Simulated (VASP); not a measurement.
# TeAs (Pm-3m) in VASP: further runs, part 2 of 5

VASP 6.6.1.

### Step 3. Single point, r2SCAN

This run uses another cell than the first one, of 23.76 Å³/atom, 1.124 times its volume.

File POSCAR:

```
TeAs
1.0
    3.6221827366      0.0000000000      0.0000000000
    0.0000000000      3.6221827366      0.0000000000
    0.0000000000      0.0000000000      3.6221827366
Te As
1 1
Direct
    0.0000000000      0.0000000000      0.0000000000
    0.5000000000      0.5000000000      0.5000000000
```

File INCAR.step1:

```
PREC = Accurate
ENCUT = 520
ISMEAR = 1
SIGMA = 0.05
LREAL = F
LASPH = T
NELM = 100
NBANDS = 12
GGA = PE
ALGO = Normal
EDIFF = 1E-4
LWAVE = T
LCHARG = F
```

File INCAR.step2:

```
PREC = Accurate
ENCUT = 520
EDIFF = 1E-6
ISMEAR = 1
SIGMA = 0.05
LREAL = F
LASPH = T
NELM = 100
ALGO = Normal
ISIF = 2
LWAVE = F
LCHARG = F
METAGGA = R2SCAN
LMIXTAU = T
NBANDS = 12
ISTART = 1
```

File KPOINTS:

```
regular mesh
0
Gamma
  6 6 6
```

Potentials or basis: VASP PAW PBE potentials, release 64 (Te, As).

Command:

```bash
> cat potpaw_PBE.64/Te/POTCAR potpaw_PBE.64/As/POTCAR > POTCAR
> cp INCAR.step1 INCAR
> mpirun -np 1 vasp_std > vasp.out
> cp INCAR.step2 INCAR
> mpirun -np 1 vasp_std > vasp.out
```

OUTCAR:

```text
PREC = Accurate
   ENCUT = 520
   EDIFF = 1E-6
   ISMEAR = 1
   LREAL = F
   LASPH = T
   NELM = 100
   ISIF = 2
   METAGGA = R2SCAN
   ISTART = 1

 ion  position               nearest neighbor table
   1  0.000  0.000  0.000-   2 3.14   2 3.14   2 3.14   2 3.14   2 3.14   2 3.14   2 3.14   2 3.14

   2  0.500  0.500  0.500-   1 3.14   1 3.14   1 3.14   1 3.14   1 3.14   1 3.14   1 3.14   1 3.14

  LATTYP: Found a simple cubic cell.
 ALAT       =     3.6221827366

  Lattice vectors:

 A1 = (   3.6221827366,   0.0000000000,   0.0000000000)
 A2 = (   0.0000000000,   3.6221827366,   0.0000000000)
 A3 = (   0.0000000000,   0.0000000000,   3.6221827366)

Analysis of symmetry for initial positions (statically):
=====================================================================
 Subroutine PRICEL returns:
 Original cell was already a primitive cell.

 Routine SETGRP: Setting up the symmetry group for a
 simple cubic supercell.

 Subroutine GETGRP returns: Found 48 space group operations
[... 9 lines left out ...]

[... 160 lines left out ...]
  band No.  band energies     occupation
      1      -7.7879      2.00000
      2      -0.7804      2.00000
      3       4.3477      2.00000
      4       4.3477      2.00000
      5       4.3477      2.00000
      6      10.9423      0.00000
      7      10.9423      0.00000
      8      11.6139      0.00000
      9      11.6139      0.00000
     10      11.6139      0.00000
     11      18.8663      0.00000
     12      18.8663      0.00000
[... 271 lines left out ...]
 k-point    20 :       0.5000    0.5000    0.5000
  band No.  band energies     occupation
      1      -3.0593      2.00000
      2      -2.7993      2.00000
      3       3.4539      2.00000
      4       3.4539      2.00000
      5       3.4539      2.00000
      6       4.1179      2.00000
      7       4.1179      2.00000
      8       4.1179      2.00000
      9      22.0808      0.00000
     10      22.0808      0.00000
     11      22.0808      0.00000
     12      23.9454      0.00000

------------------------ aborting loop because EDIFF is reached ----------------------------------------

  FORCE on cell =-STRESS in cart. coord.  units (eV):
  Direction    XX          YY          ZZ          XY          YZ          ZX
  --------------------------------------------------------------------------------------
  -------------------------------------------------------------------------------------
  Total       -0.0348682     -0.0348682     -0.0348682      0.0000000      0.0000000      0.0000000
  in kB       -1.1755157     -1.1755157     -1.1755157      0.0000000      0.0000000      0.0000000
  external PRESSURE =      -1.1755157 kB  Pullay stress =       0.0000000 kB

 VOLUME and BASIS-vectors are now :
 -----------------------------------------------------------------------------
  energy-cutoff  :      520.00
  volume of cell :       47.52
      direct lattice vectors                 reciprocal lattice vectors
     3.622182737  0.000000000  0.000000000     0.276076629  0.000000000  0.000000000
     0.000000000  3.622182737  0.000000000     0.000000000  0.276076629  0.000000000
     0.000000000  0.000000000  3.622182737     0.000000000  0.000000000  0.276076629

 POSITION                                       TOTAL-FORCE (eV/Angst)
 -----------------------------------------------------------------------------------
      0.00000      0.00000      0.00000         0.000000      0.000000      0.000000
      1.81109      1.81109      1.81109         0.000000      0.000000      0.000000
 -----------------------------------------------------------------------------------
    total drift:                                0.000000      0.000000      0.000000

  FREE ENERGIE OF THE ION-ELECTRON SYSTEM (eV)
  ---------------------------------------------------
  free  energy   TOTEN  =       -38.9930459149 eV

  energy  without entropy=      -38.9933654836  energy(sigma->0) =      -38.99315244
```

OUTCAR.step1:

```text
PREC = Accurate
   ENCUT = 520
   ISMEAR = 1
   LREAL = F
   LASPH = T
[... 516 lines left out ...]
 -----------------------------------------------------------------------------------
      0.00000      0.00000      0.00000         0.000000      0.000000      0.000000
      1.81109      1.81109      1.81109         0.000000      0.000000      0.000000
 -----------------------------------------------------------------------------------
    total drift:                                0.000000      0.000000      0.000000

  FREE ENERGIE OF THE ION-ELECTRON SYSTEM (eV)
  ---------------------------------------------------
  free  energy   TOTEN  =        -6.9677851267 eV

  energy  without entropy=       -6.9679341510  energy(sigma->0) =       -6.96783480
```

OSZICAR.step1:

```text
N       E                     dE             d eps       ncg     rms          rms(c)
DAV:   1     0.286424880987E+02    0.28642E+02   -0.40564E+03   480   0.695E+02
DAV:   2    -0.566107867702E+01   -0.34304E+02   -0.32776E+02   668   0.111E+02
DAV:   3    -0.696374880052E+01   -0.13027E+01   -0.12860E+01   600   0.211E+01
DAV:   4    -0.697284822635E+01   -0.90994E-02   -0.90986E-02   512   0.222E+00
DAV:   5    -0.697292377993E+01   -0.75554E-04   -0.75553E-04   584   0.213E-01    0.762E+00
DAV:   6    -0.696785501692E+01    0.50688E-02   -0.28881E-02   512   0.600E-01    0.463E+00
DAV:   7    -0.696806214949E+01   -0.20713E-03   -0.14157E-02   564   0.606E-01    0.718E-01
DAV:   8    -0.696778773641E+01    0.27441E-03   -0.22040E-03   532   0.199E-01    0.182E-01
DAV:   9    -0.696778512665E+01    0.26098E-05   -0.56139E-04   532   0.102E-01
   1 F= -.69677851E+01 E0= -.69678348E+01  d E =0.149024E-03
```

Wall time 24 s (1 thread of Intel Xeon Platinum 8559C (Emerald Rapids), shared host); peak memory 0.16 GiB.

Results:

```
Free energy            : -38.9930 eV
Pressure               : -0.1 GPa
Band gap on the k mesh : none (metal or under the smearing width)
```

Levels at points of the mesh, in eV from the Fermi level:
```tsv
k point	band 1	band 2	band 3	band 4	band 5	band 6	band 7	band 8	band 9	band 10
(0.00, 0.00, 0.00)	-15.05	-8.04	-2.91	-2.91	-2.91	3.68	3.68	4.36	4.36	4.36
(0.50, 0.00, 0.00)	-12.60	-12.11	-1.63	-0.66	-0.27	-0.27	-0.01	-0.01	6.31	6.54
(0.50, 0.50, 0.00)	-11.30	-10.83	-6.49	-6.49	0.73	0.79	3.15	3.15	6.78	7.21
(0.50, 0.50, 0.50)	-10.32	-10.06	-3.80	-3.80	-3.80	-3.14	-3.14	-3.14	14.82	14.82
```

Caveat: the PAW data sets were made with another functional, which shifts forces and pressure a little.

### Step 4. Relaxation of cell and atoms, r2SCAN

This run uses another cell than the first one, of 24.31 Å³/atom, 1.150 times its volume.

File POSCAR:

```
TeAs
1.0
    3.6500000000      0.0000000000      0.0000000000
    0.0000000000      3.6500000000      0.0000000000
    0.0000000000      0.0000000000      3.6500000000
Te As
1 1
Direct
    0.0000000000      0.0000000000      0.0000000000
    0.5000000000      0.5000000000      0.5000000000
```

File INCAR.step1:

```
SYSTEM = TeAs
PREC = Accurate
ENCUT = 600
ISMEAR = 1
SIGMA = 0.05
LREAL = .FALSE.
LASPH = .TRUE.
NELM = 80
GGA = PE
ALGO = Normal
EDIFF = 1E-4
LWAVE = .TRUE.
LCHARG = .FALSE.
```

File INCAR.step2:

```
SYSTEM = TeAs
PREC = Accurate
ENCUT = 600
EDIFF = 1E-7
ISMEAR = 1
SIGMA = 0.05
LREAL = .FALSE.
LASPH = .TRUE.
NELM = 80
ALGO = Normal
ISIF = 3
LWAVE = .FALSE.
LCHARG = .FALSE.
METAGGA = R2SCAN
LMIXTAU = .TRUE.
IBRION = 2
NSW = 80
EDIFFG = -0.03
ISTART = 1
```

File KPOINTS:

```
Automatic mesh
0
G
  6 6 6
  0 0 0
```

Command:

```bash
> cat potpaw_PBE.64/Te/POTCAR potpaw_PBE.64/As/POTCAR > POTCAR
> cp INCAR.step1 INCAR
> mpirun -np 1 vasp_std > vasp.out
> cp INCAR.step2 INCAR
> mpirun -np 1 vasp_std > vasp.out
```

It took 84 s on 1 thread of Intel Xeon Platinum 8559C (Emerald Rapids), shared host; peak memory 0.18 GiB.

It converged, with:

* Free energy: -38.9939 eV
* Relaxed volume: 23.72 Å³/atom
* Relaxed cell: a = 3.620 Å, b = 3.620 Å, c = 3.620 Å, α = 90.00°, β = 90.00°, γ = 90.00°
* Space group after relaxing (to 0.05 Å): Pm-3m (No. 221)
* Energy gained by relaxing: 3.3 meV/atom
* Ionic steps: 3
* Pressure after relaxing: 0.0 GPa
* Band gap on the k mesh: none (metal or under the smearing width)

The path:
```tsv
step	energy change (eV)	largest force (eV/Å)	pressure (GPa)	volume (Å³)
1	0.0000	0.0000	-1.73	48.63
2	-0.0046	0.0000	0.98	46.80
3	-0.0066	0.0000	0.02	47.43
```

Final structure:
```yaml
crystal:
  lattice:
    - [3.61990, 0.00000, 0.00000]
    - [0.00000, 3.61990, 0.00000]
    - [0.00000, 0.00000, 3.61990]
  atoms:
    - { symbol: Te, position: [0.00000, 0.00000, 0.00000] }
    - { symbol: As, position: [0.50000, 0.50000, 0.50000] }
```

Levels at points of the mesh, in eV from the Fermi level:
```tsv
k point	band 2	band 3	band 4	band 5	band 6	band 7	band 8	band 9
(0.00, 0.00, 0.00)	-8.03	-2.91	-2.91	-2.91	3.68	3.68	4.37	4.37
(0.50, 0.00, 0.00)	-12.12	-1.63	-0.66	-0.27	-0.27	-0.01	-0.01	6.30
(0.50, 0.50, 0.00)	-10.83	-6.50	-6.50	0.73	0.79	3.15	3.15	6.79
(0.50, 0.50, 0.50)	-10.06	-3.81	-3.81	-3.81	-3.15	-3.15	-3.15	14.84
```

Caveat: the PAW data sets were made with another functional, which shifts forces and pressure a little. Spin-orbit coupling is left out, which matters for the levels of Te.

[end of part 2 of 5]
